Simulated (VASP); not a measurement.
Si41H32C3O8: single point with PBE+D3(BJ)

Si41H32C3O8, a slab with vacuum:

```
Si H O C
1.0
     7.68059    7.68059    0.00000
    -7.68059    7.68059    0.00000
     0.00000    0.00000   24.06990
Si H O C
41 32 8 3
Cartesian
  3.0801 7.6806 8.7399
  0.7601 11.5209 8.7399
  -6.9204 7.6806 8.7399
  0.7601 3.8403 8.7399
  3.0801 11.5209 8.7399
  -4.6004 7.6806 8.7399
  3.0801 3.8403 8.7399
  0.7601 7.6806 8.7399
  3.8403 9.6007 7.4821
  0.0000 13.4410 7.4821
  0.0000 1.9201 7.4821
  0.0000 5.7604 7.4821
  -3.8403 5.7604 7.4821
  -3.8403 9.6007 7.4821
  3.8403 5.7604 7.4821
  0.0000 9.6007 7.4821
  -1.9201 1.9201 6.1244
  -5.7604 5.7604 6.1244
  1.9201 1.9201 6.1244
  1.9201 5.7604 6.1244
  -1.9201 5.7604 6.1244
  -1.9201 9.6007 6.1244
  5.7604 5.7604 6.1244
  1.9201 9.6007 6.1244
  5.7604 7.6806 4.7666
  1.9201 11.5209 4.7666
  -5.7604 7.6806 4.7666
  1.9201 3.8403 4.7666
  -1.9201 3.8403 4.7666
  -1.9201 7.6806 4.7666
  -1.9201 11.5209 4.7666
  1.9201 7.6806 4.7666
  3.8403 7.6806 3.4089
  0.0000 11.5209 3.4089
  0.0000 0.0000 3.4089
  0.0000 3.8403 3.4089
  -3.8403 3.8403 3.4089
  -3.8403 7.6806 3.4089
  3.8403 3.8403 3.4089
  0.0000 7.6806 3.4089
  -4.0159 8.8144 11.5514
  3.8403 8.8577 2.5000
  3.8403 6.5035 2.5000
  0.0000 12.6980 2.5000
  0.0000 10.3438 2.5000
  0.0000 1.1771 2.5000
  0.0000 14.1841 2.5000
  0.0000 5.0174 2.5000
  0.0000 2.6632 2.5000
  -3.8403 5.0174 2.5000
  3.8403 10.3438 2.5000
  -3.8403 8.8577 2.5000
  -3.8403 6.5035 2.5000
  3.8403 5.0174 2.5000
  -3.8403 10.3438 2.5000
  0.0000 8.8577 2.5000
  0.0000 6.5035 2.5000
  3.6646 8.5379 10.7636
  0.1756 12.3782 10.7636
  0.1756 0.8573 10.7636
  0.1756 4.6976 10.7636
  -4.0159 4.6976 10.7636
  3.6646 4.6976 10.7636
  0.1756 8.5379 10.7636
  2.3558 2.8922 10.3262
  2.2200 3.1298 12.0567
  1.2837 1.8768 11.2685
  -5.2028 7.3875 13.2436
  -4.2681 8.6328 14.0465
  -3.4678 7.2126 13.4055
  -2.3123 10.4811 12.3535
  -2.1816 10.2549 10.6212
  -1.5222 9.0547 11.7135
  3.6646 7.6806 10.3097
  0.1756 11.5209 10.3097
  -7.5049 7.6806 10.3097
  0.1756 3.8403 10.3097
  3.6646 11.5209 10.3097
  -4.0159 7.6806 10.3097
  3.6646 3.8403 10.3097
  0.1756 7.6806 10.3097
  2.2484 2.3754 11.2752
  -4.2620 7.9291 13.2185
  -2.3519 9.7385 11.5612
```

The cell was built by a generator and needn't be a form met in nature.

| Item | Value |
| --- | --- |
| Program | VASP 6.6.1 |
| Task | single point |
| Functional | PBE |
| Dispersion | D3(BJ) |
| Potentials or basis | VASP PAW PBE potentials, release 64 (Si, H, O, C) |
| Cutoff | 400 eV |
| k mesh | 1 × 1 × 1 |
| Occupations | gaussian, width 0.05 eV |
| Spin | no spin polarisation |
| Further INCAR settings | LREAL = Auto; ALGO = Fast; EDIFF = 1e-06; NBANDS = 176; ISYM = 0 |

The largest force is 3.695 eV/Å. The band gap on the k mesh is 1.17 eV, direct and the dispersion energy per atom is -0.135 eV.

Forces in eV/Å, atoms in the order of the input:
```
Si   1.488  0.089 -0.829
Si  -1.475  0.094 -0.827
Si  -1.507  0.103 -0.732
Si  -1.592  0.114 -0.804
Si   1.485  0.096 -0.833
Si   1.691  0.005 -0.368
Si   1.745  0.528 -1.670
Si  -1.488  0.085 -0.827
Si  -0.834 -0.010  0.645
Si   0.845 -0.014  0.647
Si   0.876 -0.010  0.647
Si   0.851  0.005  0.650
Si  -0.838  0.005  0.604
Si  -0.845 -0.018  0.656
Si  -0.857 -0.017  0.678
Si   0.830 -0.009  0.650
Si   0.002  0.049  0.412
Si   0.012  0.067 -0.548
Si   0.004  0.074 -0.534
Si   0.003  0.088 -0.544
Si  -0.014  0.026  0.413
Si  -0.004  0.051  0.417
Si   0.005  0.032  0.419
Si  -0.002  0.083 -0.545
Si  -0.005 -0.005 -0.094
Si  -0.010 -0.003 -0.185
Si   0.003 -0.013 -0.179
Si   0.000 -0.009 -0.182
Si   0.007 -0.004 -0.099
Si   0.001 -0.010 -0.094
Si   0.004 -0.010 -0.098
Si   0.000 -0.012 -0.177
Si  -0.204  0.020  0.087
Si   0.208  0.014  0.086
Si   0.208  0.017  0.086
Si   0.200  0.014  0.086
Si  -0.204  0.018  0.087
Si  -0.205  0.015  0.087
Si  -0.204  0.020  0.087
Si   0.202  0.021  0.087
Si   0.097  0.598  0.484
H    0.061 -0.274  0.041
H    0.056  0.269  0.048
H   -0.059 -0.273  0.041
H   -0.061  0.271  0.046
H   -0.064 -0.273  0.042
H   -0.056  0.269  0.047
H   -0.061 -0.273  0.041
H   -0.053  0.270  0.047
H    0.060 -0.273  0.041
H    0.057  0.271  0.048
H    0.061 -0.273  0.041
H    0.057  0.270  0.047
H    0.061 -0.273  0.040
H    0.056  0.269  0.048
H   -0.060 -0.273  0.041
H   -0.057  0.269  0.048
H    0.040  0.149  0.063
H   -0.037  0.151  0.062
H   -0.057  0.129  0.061
H   -0.103  0.171  0.013
H    0.036  0.151  0.050
H    0.233  0.374 -0.065
H   -0.034  0.178  0.052
H   -1.184 -1.260  0.732
H   -0.027  0.258  0.197
H   -0.312 -0.236  0.498
H   -0.449 -0.221 -0.034
H    0.024  0.391  0.253
H    0.395 -0.310  0.059
H   -0.087  0.310  0.322
H    0.070  0.105 -0.223
H    0.262 -0.412  0.206
O    0.005 -0.301  0.158
O    0.038 -0.246  0.116
O   -0.159 -0.620 -0.056
O   -0.468  0.190 -0.110
O    0.010 -0.295  0.165
O   -0.200 -0.095 -0.019
O    2.350  2.697 -0.926
O    0.048 -0.365  0.118
C   -0.487 -2.449  0.749
C    0.087  0.144 -0.843
C   -0.470 -0.746 -0.150
```

Levels at points of the mesh, in eV from the valence-band top:
```
           k point  band 124  band 125  band 126  band 127  band 128  band 129  band 130  band 131  band 132  band 133
(0.00, 0.00, 0.00)     -0.77     -0.69     -0.52     -0.11      0.00      1.17      1.35      1.60      2.06      2.08
```

Wall time 47 s on 8 MPI ranks on AMD EPYC 9R45 96-Core Processor (Zen 5), with other jobs on the host, peak memory 0.35 GiB a rank.

 Expect the measured gap to be larger: semilocal functionals such as PBE lack the derivative discontinuity.
